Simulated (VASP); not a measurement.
# A VASP study of Germanium (r2SCAN): structure first, properties next, part 2 of 6

How well does r2SCAN reproduce what experiment finds for Germanium? The cell is relaxed first, and properties follow on it. Left out of this account: 1 further run (core levels: core levels are not valid at this level). The start is a cell from a database of measured crystal structures.

VASP 6.6.1, plane waves and PAW; the level of theory is named at each step.

So far, gap on the k-mesh (eV): step 2 (full relaxation (r2SCAN)) 0.378. The relaxed cell has a = 5.663 Å (conventional setting).

## 3. Single point with fields (r2SCAN)

Level of this step: r2SCAN; plane waves and PAW (Ge_d) (VASP).

The relaxed cell gets a fresh self-consistent run, on a basis set for its own volume, to fix the density and to check the remaining stress.

Input file INCAR:

```
SYSTEM = Ge
PREC = Accurate
ENCUT = 410
EDIFF = 1E-06
NELM = 100
ISMEAR = 0
SIGMA = 0.05
LREAL = .FALSE.
ALGO = Normal
METAGGA = R2SCAN
LASPH = .TRUE.
NBANDS = 20
LORBIT = 11
LWAVE = .FALSE.
LCHARG = .TRUE.
ISIF = 2
LELF = .TRUE.
LVHAR = .TRUE.
```

Input file POSCAR:

```
Ge
1.0
    0.0000000000      2.8315135721      2.8315135721
    2.8315135721      0.0000000000      2.8315135721
    2.8315135721      2.8315135721      0.0000000000
Ge
2
Direct
    0.0000000000      0.0000000000      0.0000000000
    0.2500000000      0.2500000000      0.2500000000
```

Input file KPOINTS:

```
Automatic mesh
0
Gamma
6 6 6
0 0 0
```

PAW data sets: Ge_d (PBE family, release 64).

On the command line:

```bash
> mpirun -np 2 vasp_std
```

The program printed:

```text
[banner, memory and clock lines left out]
running    2 mpi-ranks, on    1 nodes
 distrk:  each k-point on    2 cores,    1 groups
 distr:  one band on    1 cores,    2 groups

 POSCAR found type information on POSCAR Ge
 POSCAR found :  1 types and       2 ions
 [... a notice as in an earlier step ...]

 LDA part: xc-table for (None), standard interpolation
 POSCAR, INCAR and KPOINTS ok, starting setup
 FFT: planning ... GRIDC
 FFT: planning ... GRID_SOFT
 FFT: planning ... GRID
 WAVECAR not read
 entering main loop
       N       E                     dE             d eps       ncg     rms          rms(c)
DAV:   1     0.149026271298E+03    0.14903E+03   -0.13637E+04   692   0.343E+03
DAV:   2    -0.664165895876E+01   -0.15567E+03   -0.15228E+03   644   0.546E+02
DAV:   3    -0.297118457917E+02   -0.23070E+02   -0.22880E+02   724   0.140E+02
DAV:   4    -0.303847658765E+02   -0.67292E+00   -0.67266E+00   684   0.281E+01
DAV:   5    -0.303965056630E+02   -0.11740E-01   -0.11740E-01   768   0.392E+00    0.338E+00
DAV:   6    -0.277179868075E+02    0.26785E+01   -0.30994E-01   672   0.956E+00    0.196E+00
DAV:   7    -0.276997379263E+02    0.18249E-01   -0.10552E-01   820   0.428E+00    0.263E-01
DAV:   8    -0.276990766424E+02    0.66128E-03   -0.51626E-03   836   0.122E+00    0.105E-01
DAV:   9    -0.276992126150E+02   -0.13597E-03   -0.80083E-03   836   0.183E+00    0.678E-02
DAV:  10    -0.276989681436E+02    0.24447E-03   -0.53931E-04   800   0.421E-01    0.324E-02
DAV:  11    -0.276988849175E+02    0.83226E-04   -0.40729E-04   884   0.389E-01    0.760E-03
DAV:  12    -0.276988875358E+02   -0.26183E-05   -0.21857E-05   784   0.731E-02    0.353E-03
DAV:  13    -0.276988917471E+02   -0.42113E-05   -0.86958E-07   460   0.112E-02    0.158E-03
DAV:  14    -0.276988918053E+02   -0.58222E-07   -0.37386E-07   376   0.112E-02
   1 F= -.27698892E+02 E0= -.27698892E+02  d E =-.279305E-09
```

It took 14 s on 2 MPI ranks of Intel Xeon 6975P-C (Granite Rapids), shared host; peak memory 0.25 GiB.

Parts of OUTCAR (step 3):

```text
  LATTYP: Found a face centered cubic cell.
 ALAT       =     5.6630271442

 Found     16 irreducible k-points:

   NELECT =      28.0000    total number of electrons

 E-fermi :   4.9730

 k-point     1 :       0.0000    0.0000    0.0000
  band No.  band energies     occupation
    ...
     10     -20.4307      2.00000
     11      -8.5015      2.00000
     12       4.7800      2.00000
     13       4.7801      2.00000
     14       4.7801      2.00000
     15       5.1581      0.00000
     16       7.4910      0.00000
     17       7.4911      0.00000
     18       7.4911      0.00000
     19      11.8294      0.00000
    ...

 k-point     2 :       0.1667    0.0000    0.0000
  band No.  band energies     occupation
    ...
     10     -20.4190      2.00000
     11      -8.1493      2.00000
     12       1.5769      2.00000
     13       4.2321      2.00000
     14       4.2322      2.00000
     15       5.9906      0.00000
     16       8.2192      0.00000
     17       8.2193      0.00000
     18       9.2823      0.00000
     19      13.2088      0.00000
    ...

  Total        0.0098941      0.0098941      0.0098941      0.0000000      0.0000000      0.0000000
  in kB        0.3491406      0.3491406      0.3491406      0.0000000      0.0000000      0.0000000
  external PRESSURE =       0.3491406 kB  Pullay stress =       0.0000000 kB

  energy-cutoff  :      410.00
  volume of cell :       45.40
      direct lattice vectors                 reciprocal lattice vectors
     0.000000000  2.831513572  2.831513572    -0.176584003  0.176584003  0.176584003
     2.831513572  0.000000000  2.831513572     0.176584003 -0.176584003  0.176584003
     2.831513572  2.831513572  0.000000000     0.176584003  0.176584003 -0.176584003

  FREE ENERGIE OF THE ION-ELECTRON SYSTEM (eV)
  ---------------------------------------------------
  free  energy   TOTEN  =       -27.6988918053 eV

  energy  without entropy=      -27.6988918051  energy(sigma->0) =      -27.69889181

 total charge
# of ion       s       p       d       tot
------------------------------------------
    1        1.098   1.296  10.022  12.416
    2        1.098   1.296  10.022  12.416
--------------------------------------------------
tot          2.196   2.592  20.044  24.832

[... 9 parts as in an earlier step ...]

[... 4 further parts left out ...]
```

This step gave:

| Quantity | Value |
| --- | --- |
| SCF cycles | 14 |
| pressure | 0.03491 GPa |

Valence electrons inside each PAW sphere by angular momentum. Sphere charges, by row:

| atom | s (e) | p (e) | d (e) | tot (e) |
| --- | --- | --- | --- | --- |
| Ge1 | 1.098 | 1.296 | 10.02 | 12.42 |
| Ge2 | 1.098 | 1.296 | 10.02 | 12.42 |

Valence density in the ac plane of a cell with a along [110], b along [-110] and c along [001] of the cube at fractional y = 0.000, with atoms of Ge within 0.2 Å of it. It is the smooth field of the valence electrons, not physical close to the nuclei.

Values in e/Å³, 8 rows by 16 columns, each cell a mean:
```
 0  0  0  1  1  0  0  0  0  0  0  1  1  0  0  0
 0  0  1  8 11  2  0  0  0  0  1  8 11  2  0  0
 1  0  1  6  8  2  0  1  1  0  1  6  8  2  0  1
11  2  0  0  0  0  1  8 11  2  0  0  0  0  1  8
 8  2  0  0  0  0  1  6  8  2  0  0  0  0  1  6
 0  0  0  0  0  0  0  0  0  0  0  0  0  0  0  0
 0  0  0  0  0  0  0  0  0  0  0  0  0  0  0  0
 0  0  0  0  0  0  0  0  0  0  0  0  0  0  0  0
```
Columns run along a (8.0 Å), rows up along c (5.7 Å), edges of the conventional cell, whose origin can differ from the input's. Atoms in or near the plane, at fractional coordinates: Ge at (0.00, 0.50), Ge at (0.50, 0.50), Ge at (0.25, 0.75), Ge at (0.75, 0.75).

Electrostatic potential energy in the ac plane of a cell with a along [110], b along [-110] and c along [001] of the cube at fractional y = 0.000, with atoms of Ge within 0.2 Å of it. With pseudopotentials it is smooth inside the atoms' cores, unlike the true potential.

Values in eV, 8 rows by 16 columns, each cell a mean:
```
  3   2  -2 -11 -13  -4   1   3   3   2  -2 -11 -13  -4   1   3
  2   0 -18 -48 -52 -30  -3   2   2   0 -18 -48 -52 -30  -3   2
-13  -5 -14 -41 -46 -24  -5 -11 -13  -5 -14 -41 -46 -24  -5 -11
-52 -30  -4  -5  -6  -3 -18 -48 -52 -30  -4  -5  -6  -3 -18 -48
-46 -24  -2   2   2   0 -14 -42 -46 -24  -2   2   2   0 -14 -42
 -6  -1   2   3   3   2   0  -4  -6  -1   2   3   3   2   0  -4
  2   3   3   3   3   3   3   3   2   3   3   3   3   3   3   3
  3   3   3   2   2   2   3   3   3   3   3   2   2   2   3   3
```
Columns run along a (8.0 Å; values clipped at the 3rd and 97th percentile), rows up along c (5.7 Å), edges of the conventional cell, whose origin can differ from the input's. Atoms in or near the plane, at fractional coordinates: Ge at (0.00, 0.50), Ge at (0.50, 0.50), Ge at (0.25, 0.75), Ge at (0.75, 0.75).

ELF in the ac plane of a cell with a along [110], b along [-110] and c along [001] of the cube at fractional y = 0.000, with atoms of Ge within 0.2 Å of it. It is the smooth field of the valence electrons, not physical close to the nuclei.

Values, 8 rows by 16 columns, each cell a mean:
```
0.03 0.15 0.34 0.44 0.44 0.38 0.22 0.06 0.03 0.15 0.34 0.44 0.44 0.38 0.22 0.06
0.26 0.44 0.43 0.25 0.22 0.38 0.45 0.31 0.26 0.44 0.43 0.25 0.22 0.38 0.45 0.31
0.48 0.67 0.63 0.35 0.29 0.55 0.70 0.54 0.48 0.67 0.63 0.35 0.29 0.55 0.70 0.54
0.24 0.48 0.67 0.54 0.48 0.66 0.58 0.28 0.24 0.48 0.67 0.54 0.48 0.66 0.58 0.28
0.26 0.40 0.39 0.22 0.17 0.35 0.41 0.30 0.26 0.40 0.39 0.22 0.17 0.35 0.41 0.30
0.43 0.35 0.16 0.03 0.02 0.11 0.29 0.42 0.43 0.35 0.16 0.03 0.02 0.11 0.29 0.42
0.13 0.08 0.03 0.02 0.02 0.03 0.06 0.12 0.13 0.08 0.03 0.02 0.02 0.03 0.06 0.12
0.02 0.03 0.09 0.19 0.21 0.13 0.04 0.02 0.02 0.03 0.09 0.19 0.21 0.13 0.04 0.02
```
Columns run along a (8.0 Å), rows up along c (5.7 Å), edges of the conventional cell, whose origin can differ from the input's. Atoms in or near the plane, at fractional coordinates: Ge at (0.00, 0.50), Ge at (0.50, 0.50), Ge at (0.25, 0.75), Ge at (0.75, 0.75).

In this run the pressure is 0.03 GPa, small enough to go on.

## 4. Bands along the symmetry lines (r2SCAN)

The mesh alone shows little of the dispersion and can miss band extrema, so KPOINTS_OPT adds a path through the symmetry points after the self-consistent cycle.

Input file INCAR:

```
SYSTEM = Ge
PREC = Accurate
ENCUT = 410
EDIFF = 1E-06
NELM = 100
ISMEAR = 0
SIGMA = 0.05
LREAL = .FALSE.
ALGO = Normal
METAGGA = R2SCAN
LASPH = .TRUE.
NBANDS = 26
LORBIT = 11
LWAVE = .FALSE.
LCHARG = .FALSE.
KPAR = 2
```

POSCAR is that of step 3.

KPOINTS is that of step 3.

Input file KPOINTS_OPT:

```
Line mode
16
Line-mode
Reciprocal
  0.00000000   0.00000000   0.00000000 GAMMA
  0.50000000   0.00000000   0.50000000 X

  0.50000000   0.00000000   0.50000000 X
  0.50000000   0.25000000   0.75000000 W

  0.50000000   0.25000000   0.75000000 W
  0.37500000   0.37500000   0.75000000 K

  0.37500000   0.37500000   0.75000000 K
  0.00000000   0.00000000   0.00000000 GAMMA

  0.00000000   0.00000000   0.00000000 GAMMA
  0.50000000   0.50000000   0.50000000 L

  0.50000000   0.50000000   0.50000000 L
  0.62500000   0.25000000   0.62500000 U

  0.62500000   0.25000000   0.62500000 U
  0.50000000   0.25000000   0.75000000 W

  0.50000000   0.25000000   0.75000000 W
  0.50000000   0.50000000   0.50000000 L

  0.50000000   0.50000000   0.50000000 L
  0.37500000   0.37500000   0.75000000 K

  0.62500000   0.25000000   0.62500000 U
  0.50000000   0.00000000   0.50000000 X
```

On the command line:

```bash
> mpirun -np 2 vasp_std
```

The program printed:

```text
[banner, memory and clock lines left out]
running    2 mpi-ranks, on    1 nodes
 distrk:  each k-point on    1 cores,    2 groups
 distr:  one band on    1 cores,    1 groups

 POSCAR found type information on POSCAR Ge
 POSCAR found :  1 types and       2 ions
 [... a notice as in an earlier step ...]

 LDA part: xc-table for (None), standard interpolation
 POSCAR, INCAR and KPOINTS ok, starting setup
 FFT: planning ... GRIDC
 FFT: planning ... GRID_SOFT
 FFT: planning ... GRID
 WAVECAR not read
 entering main loop
       N       E                     dE             d eps       ncg     rms          rms(c)
DAV:   1     0.167459673416E+03    0.16746E+03   -0.11913E+04  1064   0.267E+03
DAV:   2    -0.254409710997E+01   -0.17000E+03   -0.16206E+03   840   0.537E+02
DAV:   3    -0.295518066565E+02   -0.27008E+02   -0.26805E+02   932   0.117E+02
DAV:   4    -0.303848759938E+02   -0.83307E+00   -0.83256E+00   918   0.240E+01
DAV:   5    -0.303965752332E+02   -0.11699E-01   -0.11698E-01  1004   0.305E+00    0.338E+00
DAV:   6    -0.277180358927E+02    0.26785E+01   -0.28773E-01   876   0.738E+00    0.196E+00
DAV:   7    -0.276996856873E+02    0.18350E-01   -0.82656E-02  1088   0.333E+00    0.259E-01
DAV:   8    -0.276990918642E+02    0.59382E-03   -0.55836E-03  1112   0.990E-01    0.107E-01
DAV:   9    -0.276992227199E+02   -0.13086E-03   -0.64431E-03  1116   0.142E+00    0.675E-02
DAV:  10    -0.276989662087E+02    0.25651E-03   -0.44072E-04  1138   0.329E-01    0.319E-02
DAV:  11    -0.276988857348E+02    0.80474E-04   -0.26992E-04  1214   0.268E-01    0.447E-03
DAV:  12    -0.276988882555E+02   -0.25207E-05   -0.16355E-05   984   0.398E-02    0.338E-03
DAV:  13    -0.276988912224E+02   -0.29669E-05   -0.47919E-07   702   0.778E-03    0.156E-03
DAV:  14    -0.276988917661E+02   -0.54373E-06   -0.24079E-07   472   0.799E-03
   1 F= -.27698892E+02 E0= -.27698892E+02  d E =-.279847E-09
 Start KPOINTS_OPT (optional k-point list driver)
k-point batch [1-16\160]
       N       E                     dE             ncg
DAV:   1    -0.355946388197E+04   -0.10524E+05     1016
DAV:   2    -0.619529997596E+04   -0.26358E+04      848
DAV:   3    -0.660719678961E+04   -0.41190E+03      898
DAV:   4    -0.661907902535E+04   -0.11882E+02      932
DAV:   5    -0.661924320819E+04   -0.16418E+00      928
DAV:   6    -0.661924719922E+04   -0.39910E-02      916
DAV:   7    -0.661924734137E+04   -0.14214E-03      952
DAV:   8    -0.661924734739E+04   -0.60230E-05      872
DAV:   9    -0.661924734761E+04   -0.22045E-06      532
[...]
k-point batch [145-160\160]
       N       E                     dE             ncg
DAV:   1    -0.358426655585E+04   -0.18713E+05     1044
DAV:   2    -0.633213783961E+04   -0.27479E+04      832
DAV:   3    -0.676299681636E+04   -0.43086E+03     1012
DAV:   4    -0.677530273214E+04   -0.12306E+02      940
DAV:   5    -0.677547347006E+04   -0.17074E+00      974
DAV:   6    -0.677547784896E+04   -0.43789E-02      898
DAV:   7    -0.677547801468E+04   -0.16572E-03      990
DAV:   8    -0.677547802206E+04   -0.73783E-05      852
DAV:   9    -0.677547802235E+04   -0.29040E-06      550
```

The job ended after 78 s (2 MPI ranks; peak memory 0.31 GiB).

OUTCAR, selected parts (step 4):

```text
 Found     16 irreducible k-points:

   k-points           NKPTS =     16   k-points in BZ     NKDIM =     16   number of bands    NBANDS=     26

   NELECT =      28.0000    total number of electrons

 E-fermi :   4.9724

 k-point     1 :       0.0000    0.0000    0.0000
  band No.  band energies     occupation
    ...
     10     -20.4307      2.00000
     11      -8.5015      2.00000
     12       4.7800      2.00000
     13       4.7801      2.00000
     14       4.7801      2.00000
     15       5.1581      0.00000
     16       7.4910      0.00000
     17       7.4911      0.00000
     18       7.4911      0.00000
     19      11.8295      0.00000
    ...

 k-point     3 :       0.3333    0.0000    0.0000
  band No.  band energies     occupation
    ...
     10     -20.4095      2.00000
     11      -7.1732      2.00000
     12      -1.4917      2.00000
     13       3.5517      2.00000
     14       3.5518      2.00000
     15       5.4414      0.00000
     16       8.7966      0.00000
     17       8.7967      0.00000
     18      12.3012      0.00000
     19      13.2412      0.00000
    ...

  Total        0.0124075      0.0124075      0.0124075      0.0000000     -0.0000000     -0.0000000
  in kB        0.4378338      0.4378338      0.4378338      0.0000000     -0.0000000     -0.0000000
  external PRESSURE =       0.4378338 kB  Pullay stress =       0.0000000 kB

  FREE ENERGIE OF THE ION-ELECTRON SYSTEM (eV)
  ---------------------------------------------------
  free  energy   TOTEN  =       -27.6988917661 eV

  energy  without entropy=      -27.6988917658  energy(sigma->0) =      -27.69889177

[... 13 parts as in an earlier step ...]

[... 2 further parts left out ...]
```

Spin-orbit coupling is off here; it would split degenerate levels, and it lifts a valence top of Ge p states by about 0.1 eV.

This step gave:

| Property | Result |
| --- | --- |
| bands | 26 |
| Fermi energy | 4.972 eV |
| pressure | 0.04378 GPa |
| least gap on mesh and path | 0.3780 eV |
| least direct gap on mesh and path | 0.3780 eV |

The electronic bands at the labelled points (eV, zero at the valence-band top; v1 is the highest filled band, c1 the lowest empty one):

| point | v3 | v2 | v1 | c1 | c2 | c3 | c4 |
| --- | --- | --- | --- | --- | --- | --- | --- |
| Γ | 0.00 | 0.00 | 0.00 | 0.38 | 2.71 | 2.71 | 2.71 |
| 0.47 of the way | -4.49 | -1.99 | -1.99 | 1.31 | 3.15 | 5.86 | 5.86 |
| X | -9.21 | -3.22 | -3.22 | 0.97 | 0.97 | 10.08 | 10.08 |
| 0.47 of the way | -9.16 | -3.63 | -3.63 | 2.05 | 2.05 | 8.29 | 8.29 |
| W | -9.10 | -4.04 | -4.04 | 4.67 | 4.67 | 5.06 | 5.06 |
| 0.53 of the way | -8.68 | -4.38 | -3.28 | 2.38 | 4.51 | 6.53 | 6.68 |
| K | -8.58 | -4.48 | -2.76 | 1.39 | 4.41 | 7.69 | 7.81 |
| 0.47 of the way | -5.64 | -3.23 | -1.05 | 2.29 | 4.24 | 4.59 | 5.53 |
| Γ | 0.00 | 0.00 | 0.00 | 0.38 | 2.71 | 2.71 | 2.71 |
| 0.47 of the way | -4.52 | -0.86 | -0.86 | 0.98 | 3.79 | 3.79 | 5.75 |
| L | -7.85 | -1.48 | -1.48 | 0.43 | 3.99 | 3.99 | 7.65 |
| 0.47 of the way | -7.85 | -3.46 | -1.99 | 1.88 | 4.24 | 5.20 | 7.63 |
| U | -8.58 | -4.48 | -2.76 | 1.39 | 4.41 | 7.69 | 7.81 |
| 0.47 of the way | -8.68 | -4.38 | -3.28 | 2.38 | 4.51 | 6.53 | 6.68 |
| W | -9.10 | -4.04 | -4.04 | 4.67 | 4.67 | 5.06 | 5.06 |
| 0.53 of the way | -7.88 | -3.70 | -2.30 | 2.53 | 3.68 | 5.91 | 7.57 |
| L | -7.85 | -1.48 | -1.48 | 0.43 | 3.99 | 3.99 | 7.65 |
| 0.47 of the way | -7.85 | -3.46 | -1.99 | 1.88 | 4.24 | 5.20 | 7.63 |
| K | -8.58 | -4.48 | -2.76 | 1.39 | 4.41 | 7.69 | 7.81 |
| jump to U | -8.58 | -4.48 | -2.76 | 1.39 | 4.41 | 7.69 | 7.81 |
| 0.47 of the way | -9.03 | -3.85 | -3.08 | 1.10 | 2.21 | 9.03 | 9.19 |
| X | -9.21 | -3.22 | -3.22 | 0.97 | 0.97 | 10.08 | 10.08 |

The electronic bands as a text plot (rows in eV, shown from -8.0 to 6.4 only):

```
    6.1 |              +   +                 +   + + +      +
    5.5 |   +        ++  + ++++             ++   + +       ++
    4.9 |             +     ++ +     +        +  ++   +   +  +
    4.3 |  +         ++++    +         ++++++  ++  +   +++ +
    3.7 | +                   +++   +++   ++     + +++++ ++   +
    3.1 |+  ++      +          +++ ++               +
    2.5 |+++  +        +    ++   ++                  +
    1.9 | ++   +   +    + ++  +++           ++  +     +   +++  +
    1.3 |   ++  + +      +         +++     +  ++       + +   ++++
    0.7 |+    ++++               +    +++++             +       +
    0.1 |*                      **+*
   -0.5 |**                   ** *  **
   -1.1 |  *                 *  *  *  ***
   -1.7 | * *              **  *         ****         *****
   -2.3 |  * **          **   * *   *      * *       * * * **
   -2.9 |      **       *                     ***   * *   *  ***
   -3.5 |        ***   *     * *            *    * * *     *   **
   -4.1 |   *       ****   ** *      *       *   ****       * *
   -4.7 |               ***                   ***            *
   -5.3 |    *                        *
   -5.9 |     *              *
   -6.5 |                   *          *
   -7.1 |      *           *            *
   -7.7 |                 *              *****       *******
         Γ       X    W  K        Γ      L     U  W     L   K|U X
```

The path finds the gap of the mesh within 0.02 eV, so the mesh comes close to both band edges.

(Part 2 of 6 ends here.)

[Lines on the potential files, build, host, timing and source positions are cut from VASP's logs without a mark.]

[Logs are printed without paths, hosts, clocks, repeated set-up lines and the standing remarks that a program may print on its own settings, such as how far it seeks lower states.]

[Hosts, paths, dates, database ids (printed as entryN), source tags and the programs' standing remarks are cut or masked in the printed files.]

[A measured line is paired with the nearest computed mode of its activity, which favours agreement.]

[In band tables of VASP the shares of atoms and orbitals are scaled to a sum of 1 inside the atoms' spheres.]
